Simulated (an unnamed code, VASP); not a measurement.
# MoSO (2H-MoOS bilayer, AA): VASP beside the unnamed code

Wanted: the spread between two codes on one cell, functional and k mesh. Of the first pair: The structure shown is the start of the unnamed-code relaxation below; VASP solves that cell, so the two are compared at the walk's first step.

Method: plane waves, with VASP 6.6.1 beside it; PBE with D3(BJ), in the unnamed code.

### Step 1. Set-up

The cell holds 6 atoms: 2 S, 2 Mo and 2 O. Its edges and angles: a = 3.004 Å, b = 3.004 Å, c = 48.374 Å, α = 90.0°, β = 90.0°, γ = 120.0°. Vacuum lies along c.

### Step 2. The unnamed code: relaxation, PBE with D3(BJ)

The unnamed code runs on its default PAW (the set named soft_2) files.

The two programs are compared at the cell with which this relaxation starts, whose forces are those of its first step.

input.yaml

```yaml
crystal:
  lattice:
    - [3.003852, 0.0, 0.0]
    - [-1.501926, 2.6014121412, 0.0]
    - [0.0, 0.0, 48.373631787]
  atoms:
    - { symbol: S, position: [0.3333333333, 0.6666666667, 0.4103475234] }
    - { symbol: Mo, position: [0.0, 0.0, 0.4462974909] }
    - { symbol: O, position: [0.3333333333, 0.6666666667, 0.4695081815] }
    - { symbol: S, position: [0.3333333333, 0.6666666667, 0.5304918185] }
    - { symbol: Mo, position: [0.0, 0.0, 0.566441786] }
    - { symbol: O, position: [0.3333333333, 0.6666666667, 0.5896524766] }
  periodic: [true, true, false]
kpoints:
  mp_grid: { grid: [12, 12, 1] }
hamiltonian:
  xc: pbe
  dispersion: d3bj
scf:
  occupations: { method: fermi_dirac, width: 0.05 }
  convergence: { dr2_threshold: 1.0e-09 }
relax:
  f_tol: 0.004
  max_steps: 90
  cell: {}
output:
  write_potential: true
  write_density: true
  volumetric_format: npy
```

Run with:

```bash
$ dft run input.yaml --threads 4 --pin off --max-ram 6144MiB --backend cpu --events-out ev --progress --plain --runs-dir out
```

Numbers of over 12 decimals in the logs are rounded to 6 here.

The log of the run:

```text
Warning: relax.cell: scf.convergence.dr2_threshold = 1e-9 eV is looser than the 1.72065447597e-10 eV advised for a relaxation that steers and ends on the stress (1e-10 eV for each atom of the cell: 6, times the square of relax.cell.stress_2d_tol = 0.05 N/m over 18.7 Å (the atoms' height at the walk's start and 5 Å past either face), 2.678e-2 GPa, over a crystal's default 0.05). What an SCF threshold leaves in a stress goes as its square root, and in the free energy as the threshold itself, and one threshold admits the most on a small cell: [figures from the program's tests cut] Set scf.convergence.dr2_threshold to 1.72065447597e-10 eV or tighter. [rest of the remark cut]
Engine: dft, x86_64-unknown-linux-gnu
Pseudopotentials: kind: paw
Pseudopotential: S, paw, valence charge 6, recommended cutoff 420 eV (normal), S.paw
Pseudopotential: Mo, paw, valence charge 14, recommended cutoff 420 eV (normal), Mo.paw
Pseudopotential: O, paw, valence charge 6, recommended cutoff 420 eV (normal), O.paw
Functional definition: PBE
  parameter kappa = 0.804
  parameter beta = 0.066725
  exchange = pbe_x(kappa = kappa, mu = beta*pi^2/3)
  correlation = pbe_c(beta = beta)
Crystal: 6 atoms, lattice volume = 378.004 Å³
Basis set: ecut = 420 eV, 7157 PW (Γ), exchange–correlation on 48×48×648 points (8 copies of the dense FFT grid, shifted against one another)
Bands: 32, of which v1, the nominal top of the filled ones, is band 26 counted from 1 (25 counted from 0)
Symmetry: 6 space group operations
Space group: P3m1 (ITA 156), of the structure as read, at distance tolerance 7.2e-5 Å
k-points: 19 of 144 (time reversal used)
Non-local potential: S, projectors of the file, l = 0: 2, l = 1: 2, l = 2: 2
Non-local potential: Mo, projectors of the file, l = 0: 3, l = 1: 2, l = 2: 2, l = 3: 1
Non-local potential: O, projectors of the file, l = 0: 2, l = 1: 2, l = 2: 1
PAW form: soft (Blöchl's): semilocal exchange-correlation on the pseudo side does not see the compensation charge
PAW one-centre angular grid: S, 110 points (default); XC on 64 Gauss nodes
PAW one-centre angular grid: Mo, 590 points (default); XC on 64 Gauss nodes
PAW one-centre angular grid: O, 110 points (default); XC on 64 Gauss nodes
Initial density: superposition of atomic densities (neutral atoms: chi_scale 0, normalization atom), corrected by the library's trained network
Initial wavefunctions: pseudopotential atomic-orbital guess
Functional: x = pbe(κ = 0.804, μ = 0.219515), c = pbe(β = 0.066725)
SCF iter   1: F=—  HF=-12855.337852 eV  |F-HF|=—  |Δ(HF+E_count)|=         —  Δρ=4.81e-3  dr2=6.20e-1  ethr=1.77e-3  ⟨swp⟩=16.4  Hψ=4950  notcnv=0
preconditioner: auto → LDOS  [insulator: Δε(μ)=0.300 eV  Ē_g=8.747 eV  σ=0.050 eV  W_gap=0.90  n_scr=30 (ndim 8)  ℏωp=11.5 eV  f_vac=0.752  D(μ)=0.05/eV (n_scr^D=2)  ε∞_Penn≈2.7  β→1.0]
SCF iter   2: F=—  HF=-12855.712477 eV  |F-HF|=—  |Δ(HF+E_count)|=   3.75e-1  Δρ=1.35e-2  dr2=5.58e0  ethr=1.19e-3  ⟨swp⟩=5.1  Hψ=1520  notcnv=0  recentre
SCF iter   3: F=—  HF=-12855.307317 eV  |F-HF|=—  |Δ(HF+E_count)|=   4.05e-1  Δρ=3.04e-3  dr2=3.50e-1  ethr=1.19e-3  ⟨swp⟩=4.7  Hψ=1494  notcnv=0
SCF iter   4: F=—  HF=-12855.292372 eV  |F-HF|=—  |Δ(HF+E_count)|=   1.49e-2  Δρ=3.47e-3  dr2=3.96e-1  ethr=6.73e-4  ⟨swp⟩=3.6  Hψ=1135  notcnv=0  defer=4
SCF iter   5: F=—  HF=-12855.262575 eV  |F-HF|=—  |Δ(HF+E_count)|=   2.98e-2  Δρ=2.58e-3  dr2=1.97e-1  ethr=6.73e-4  ⟨swp⟩=3.7  Hψ=1212  notcnv=0  defer=2
SCF iter   6: F=—  HF=-12855.253944 eV  |F-HF|=—  |Δ(HF+E_count)|=   8.63e-3  Δρ=1.77e-3  dr2=1.55e-1  ethr=3.78e-4  ⟨swp⟩=3.8  Hψ=951  notcnv=0
SCF iter   7: F=—  HF=-12855.251216 eV  |F-HF|=—  |Δ(HF+E_count)|=   2.73e-3  Δρ=8.08e-4  dr2=1.03e-2  ethr=2.98e-4  ⟨swp⟩=1.1  Hψ=665  notcnv=0
SCF iter   8: F=—  HF=-12855.251506 eV  |F-HF|=—  |Δ(HF+E_count)|=   2.90e-4  Δρ=8.18e-4  dr2=5.87e-3  ethr=1.99e-5  ⟨swp⟩=2.8  Hψ=1123  notcnv=0
SCF iter   9: F=—  HF=-12855.251644 eV  |F-HF|=—  |Δ(HF+E_count)|=   1.38e-4  Δρ=8.07e-4  dr2=1.43e-2  ethr=1.13e-5  ⟨swp⟩=1.5  Hψ=680  notcnv=0  recentre
SCF iter  10: F=—  HF=-12855.251911 eV  |F-HF|=—  |Δ(HF+E_count)|=   2.66e-4  Δρ=7.35e-4  dr2=2.43e-2  ethr=1.13e-5  ⟨swp⟩=1.6  Hψ=696  notcnv=0
SCF iter  11: F=—  HF=-12855.250849 eV  |F-HF|=—  |Δ(HF+E_count)|=   1.06e-3  Δρ=1.48e-4  dr2=3.09e-4  ethr=1.13e-5  ⟨swp⟩=1.4  Hψ=661  notcnv=0
[...]
Basis set: ecut = 420 eV, 7097 PW (Γ), exchange–correlation on 40×40×648 points (8 copies of the dense FFT grid, shifted against one another)
Initial wavefunctions: pseudopotential atomic-orbital guess (no wavefunctions were taken with the density)
iter 1 solved again at ethr=2.05e-7 eV; its pass at ethr=3.10e-3 eV (dr2=1.07e-4 eV) is discarded
SCF iter   1: F=—  HF=-12855.514902 eV  |F-HF|=—  |Δ(HF+E_count)|=         —  Δρ=4.26e-5  dr2=1.14e-6  ethr=2.05e-7  ⟨swp⟩=6.7  Hψ=8101  notcnv=0
preconditioner: auto → LDOS  [metal: Δε(μ)=0.123 eV  Ē_g=8.935 eV  σ=0.050 eV  W_gap=0.44  n_scr=30 (ndim 8)  ℏωp=11.5 eV  f_vac=0.750  D(μ)=0.39/eV (n_scr^D=6)  β→1.0]
SCF iter   2: F=—  HF=-12855.515126 eV  |F-HF|=—  |Δ(HF+E_count)|=   2.25e-4  Δρ=3.17e-5  dr2=4.60e-6  ethr=2.19e-9  ⟨swp⟩=4.5  Hψ=1823  notcnv=0
SCF iter   3: F=—  HF=-12855.515127 eV  |F-HF|=—  |Δ(HF+E_count)|=   4.86e-7  Δρ=2.84e-5  dr2=9.15e-6  ethr=2.19e-9  ⟨swp⟩=4.6  Hψ=1573  notcnv=0
SCF iter   4: F=—  HF=-12855.515126 eV  |F-HF|=—  |Δ(HF+E_count)|=   9.20e-7  Δρ=1.22e-5  dr2=9.44e-7  ethr=2.19e-9  ⟨swp⟩=2.5  Hψ=1009  notcnv=0
SCF iter   5: F=—  HF=-12855.515126 eV  |F-HF|=—  |Δ(HF+E_count)|=   4.37e-8  Δρ=3.39e-6  dr2=4.46e-8  ethr=1.82e-9  ⟨swp⟩=3.1  Hψ=1055  notcnv=0
SCF iter   6: F=—  HF=-12855.515126 eV  |F-HF|=—  |Δ(HF+E_count)|=   5.51e-8  Δρ=6.58e-7  dr2=2.33e-9  ethr=8.58e-11  ⟨swp⟩=3.2  Hψ=1259  notcnv=0
SCF iter   7: F=—  HF=-12855.515126 eV  |F-HF|=—  |Δ(HF+E_count)|=   8.91e-9  Δρ=4.83e-7  dr2=1.27e-9  ethr=1.92e-12  ⟨swp⟩=16.4  Hψ=6082  notcnv=0
SCF iter   8: F=-12855.515126 eV  HF=-12855.515126 eV  |F-HF|=7.25e-9  |Δ(HF+E_count)|=   7.97e-9  Δρ=2.41e-7  dr2=7.83e-10  ethr=1.92e-12  ⟨swp⟩=11.9  Hψ=4841  notcnv=0
SCF 7 converged in 8 iterations: F = -12855.515126 eV  dr2 = 7.83e-10
relax step   7: F+E_penalty+E_count = -12855.51512610 eV  Δ(F+E_penalty+E_count) = +2.140e-3 eV  max|allowed force component| = 1.053e-3 eV/Å  Δτ_max = 0.0000 Å  P = -0.036 N/m  Ω = 372.199 Å³  fix = [c, alpha, beta]  reactions: c -0.000 N/m  stress off target by 3.60e-2 N/m on what of the cell is left free  SCF on the basis re-selected at this cell (its energy is not comparable with the rows above)  (8 SCF iters)
basis re-selected at this cell: Δ(F+E_penalty+E_count) = +2.140e-3 eV, ΔP = -0.056 N/m vs the last step (what re-selecting the basis moved, of the pressure what is left beyond the Pulay correction that the steps carried, after the strain that the cell walked since its last selection, with what the two solves' SCF thresholds leave and, on support functions, any second-order correction that the steps lacked; it is no measure of the basis error at this ecutwfc). The dense FFT grid was sized anew with the basis: this SCF ran on 20×20×324 points, the steps before it on 24×24×324, so part of this shift can come from that change (see relax.cell in the input reference). [rest of the remark cut]
WARN: The output density's exchange-correlation potential varies sharply where the density is thin. Do not read a vacuum level from v_tot or v_xc, or from such a field of the output density. On a cell that repeats whose density bears no net charge and no dipole along the vacuum's axis use v_es (v_loc + v_h of the components); under efield.dipole_correction with no amplitude use v_es + v_field, which holds any externa [...]
SCF converged after 8 iterations
Free energy (F): -12855.515126 eV
Harris-Foulkes:  -12855.515126 eV  (|F-HF|=7.25e-9)
Internal energy: -12855.511711 eV  (E = F + TS)
E sigma→0 (E₀):  -12855.513418 eV
Entropy (-TS):   -0.003415 eV (-0.569 meV/atom)
Fermi energy:    -5.214801 eV
--- Per-component energies (eV) ---
  E_band       = -1220.966046
  E_kinetic    = 1446.709866
  E_local      = -272959.456380  (includes V_loc(G=0)·N_el)
  E_nonlocal   = 435.827183
  E_hartree    = 135522.411699
  E_xc         = -709.795735
  E_vxc        = -822.626556  (∫ρ·V_xc dr)
  E_paw        = -7917.090103  (= ΣΔE_a)
  E_vpaw       = -366.247342  (= ΣTr[D̂ρ^β])
  E_aug_tail   = 0.004946  (compensation charges beyond the density's cutoff)
  E_ewald      = 131327.522508
  E_disp       = -1.645696  (pairwise vdW)
  E_smearing   = -0.003415  (= −TS)
  E_closure    = -0.000000  (closes the sum)
  Σ components = -12855.515126   (vs F -12855.515126, Δ=0.00e0)
--- Forces (eV/Å), atoms counted from 1 ---
  atom   1  S      0.00000000     0.00000000    -0.00007434
  atom   2  Mo     0.00000000     0.00000000    -0.00083995
  atom   3  O      0.00000000     0.00000000     0.00042106
  atom   4  S      0.00000000     0.00000000     0.00011277
  atom   5  Mo     0.00000000     0.00000000    -0.00065901
  atom   6  O      0.00000000     0.00000000     0.00105547
  max |Σ_I F_I| component: 1.60e-5 eV/Å
--- 2D stress c σ (N/m, compression-positive) ---
       -0.036025       0.000000      -0.000000
        0.000000      -0.036025       0.000000
       -0.000000       0.000000      -0.000000
  P = ½ c Tr σ = -0.0360 N/m
--- Band table (eV; the first three rows and the last of 19) ---
  k-point 0: bands = [... 22 lower, -7.3663, -7.3663, -6.3786, -5.1921, -4.3105, -4.3105, -3.6653, -3.6653, ... 2 higher]
  k-point 1: bands = [... 22 lower, -7.5160, -7.4708, -6.5010, -5.3320, -4.3510, -4.2666, -3.9048, -3.6057, ... 2 higher]
  k-point 2: bands = [... 22 lower, -7.7220, -7.6579, -6.9208, -5.7661, -4.5512, -4.3058, -4.0301, -3.3148, ... 2 higher]
  k-point 18: bands = [... 22 lower, -9.0295, -8.2122, -7.4049, -6.2317, -5.2087, -4.0400, -3.5915, -3.0265, ... 2 higher]
  the weakly bound empty levels are not read free of the cell's end (no_gap_told)
--- Relaxed structure (6 steps of the walk, 6 accepted, 1 SCFs on fresh bases) ---
  F+E_penalty+E_count = -12855.51512610 eV   max|allowed force component| = 1.053e-3 eV/Å   (the final SCF, on the basis selected at the relaxed cell)
  cell:  # Å, volume = 372.1990 Å³
    - [2.980698, -8.568810998399926e-19, 0]
    - [-1.490349, 2.581360, 0]
    - [0, 0, 48.373631787]
  atoms:
    - { symbol: S, position: [0.333333, 0.666667, 0.410011] }
    - { symbol: Mo, position: [-6.891872368095181e-18, -3.7007434155248937e-17, 0.443707] }
    - { symbol: O, position: [0.333333, 0.666667, 0.467541] }
    - { symbol: S, position: [0.333333, 0.666667, 0.533426] }
    - { symbol: Mo, position: [1.8335900070210295e-18, -3.700743415524894e-17, 0.567131] }
    - { symbol: O, position: [0.333333, 0.666667, 0.590924] }
```

Run time: 20 s. Hardware: 4 threads of AMD EPYC 9R45 (Zen 5), shared host; peak memory 0.81 GiB.

### Step 3. VASP: single point, PBE with D3(BJ), start cell, pair 1

The same cell, functional, mesh and smearing now go to VASP, with its own data sets.

Lines of VASP's logs that name or quote its potential files are left out.

INCAR

```
SYSTEM = MoSO
PREC = Accurate
ENCUT = 520
EDIFF = 1E-06
NELM = 120
ISMEAR = -1
SIGMA = 0.05
LREAL = .FALSE.
ALGO = Normal
GGA = PE
IVDW = 12
NBANDS = 32
LASPH = .TRUE.
LORBIT = 11
LWAVE = .FALSE.
LCHARG = .FALSE.
ISIF = 2
LDIPOL = .TRUE.
IDIPOL = 3
DIPOL = 0.5 0.5 0.502
LVHAR = .TRUE.
GGA_COMPAT = .FALSE.
NELMDL = -8
KPAR = 2
```

POSCAR

```
MoSO
1.0
    3.0038520000      0.0000000000      0.0000000000
   -1.5019260000      2.6014120000      0.0000000000
    0.0000000000      0.0000000000     48.3736320000
S Mo O
2 2 2
Direct
    0.3333333974      0.6666667948      0.4103475216
    0.3333333974      0.6666667948      0.5304918184
    0.0000000641      0.0000001281      0.4462974788
    0.0000000641      0.0000001281      0.5664417756
    0.3333333974      0.6666667948      0.4695081816
    0.3333333974      0.6666667948      0.5896524784
```

KPOINTS

```
Automatic mesh
0
Gamma
12 12 1
0 0 0
```

PAW data sets: S, Mo_sv and O (PBE family, release 64).

Run with:

```bash
$ mpirun -np 2 vasp_std
```

The log of the run:

```text
[banner, memory and clock lines left out]
running    2 mpi-ranks, on    1 nodes
 distrk:  each k-point on    1 cores,    2 groups
 distr:  one band on    1 cores,    1 groups

 POSCAR found type information on POSCAR S MoO
 POSCAR found :  3 types and       6 ions
 LDA part: xc-table for (Slater+PW92), standard interpolation
 POSCAR, INCAR and KPOINTS ok, starting setup
 FFT: planning ... GRIDC
 FFT: planning ... GRID_SOFT
 FFT: planning ... GRID
 WAVECAR not read
 entering main loop
       N       E                     dE             d eps       ncg     rms          rms(c)
DAV:   1     0.492310496543E+03    0.49231E+03   -0.26345E+04  1568   0.129E+03
DAV:   2    -0.212141981372E+01   -0.49443E+03   -0.48329E+03  1664   0.320E+02
DAV:   3    -0.528729795645E+02   -0.50752E+02   -0.50065E+02  1496   0.101E+02
DAV:   4    -0.543272526157E+02   -0.14543E+01   -0.14448E+01  1552   0.174E+01
DAV:   5    -0.543667292579E+02   -0.39477E-01   -0.39382E-01  1512   0.265E+00
DAV:   6    -0.543683769461E+02   -0.16477E-02   -0.16470E-02  1616   0.516E-01
DAV:   7    -0.543684231296E+02   -0.46183E-04   -0.46165E-04  1512   0.803E-02
DAV:   8    -0.543684252538E+02   -0.21242E-05   -0.21240E-05  1272   0.157E-02    0.392E+01
DAV:   9    -0.492100480824E+02    0.51584E+01   -0.52748E+01  1312   0.431E+01    0.132E+01
DAV:  10    -0.484651420505E+02    0.74491E+00   -0.20322E+01  1352   0.271E+01    0.115E+01
DAV:  11    -0.476550979047E+02    0.81004E+00   -0.42354E+00  1440   0.124E+01    0.328E+00
DAV:  12    -0.476198086014E+02    0.35289E-01   -0.42232E-01  1792   0.406E+00    0.137E+00
DAV:  13    -0.476405249006E+02   -0.20716E-01   -0.17363E-01  1592   0.313E+00    0.131E+00
DAV:  14    -0.476155779081E+02    0.24947E-01   -0.55374E-02  1616   0.131E+00    0.693E-01
[...]
DAV:  24    -0.476059224042E+02   -0.32505E-04   -0.29407E-06  1248   0.655E-03    0.291E-03
DAV:  25    -0.476059438844E+02   -0.21480E-04   -0.52882E-07  1008   0.333E-03    0.218E-03
DAV:  26    -0.476059582250E+02   -0.14341E-04   -0.34274E-07  1008   0.273E-03    0.172E-03
DAV:  27    -0.476059698274E+02   -0.11602E-04   -0.23695E-07   936   0.199E-03    0.902E-04
DAV:  28    -0.476059769513E+02   -0.71239E-05   -0.16133E-07   920   0.127E-03    0.461E-04
DAV:  29    -0.476059801156E+02   -0.31643E-05   -0.65499E-08   848   0.755E-04    0.396E-04
DAV:  30    -0.476059818449E+02   -0.17293E-05   -0.39727E-08   808   0.659E-04    0.199E-04
DAV:  31    -0.476059825124E+02   -0.66750E-06   -0.18244E-08   776   0.711E-04
   1 F= -.49243835E+02 E0= -.49241069E+02  d E =-.553177E-02
```

[end of part 1 of 2]

[Lines on the potential files, build, host, timing and source positions are cut from VASP's logs without a mark.]

[Logs are printed without paths, hosts, clocks, repeated set-up lines and the standing remarks that a program may print on its own settings, such as how far it seeks lower states.]

[Hosts, paths, dates, database ids (printed as entryN), source tags and the programs' standing remarks are cut or masked in the printed files.]

[VASP runs that did not converge can be left out without a line of their own.]
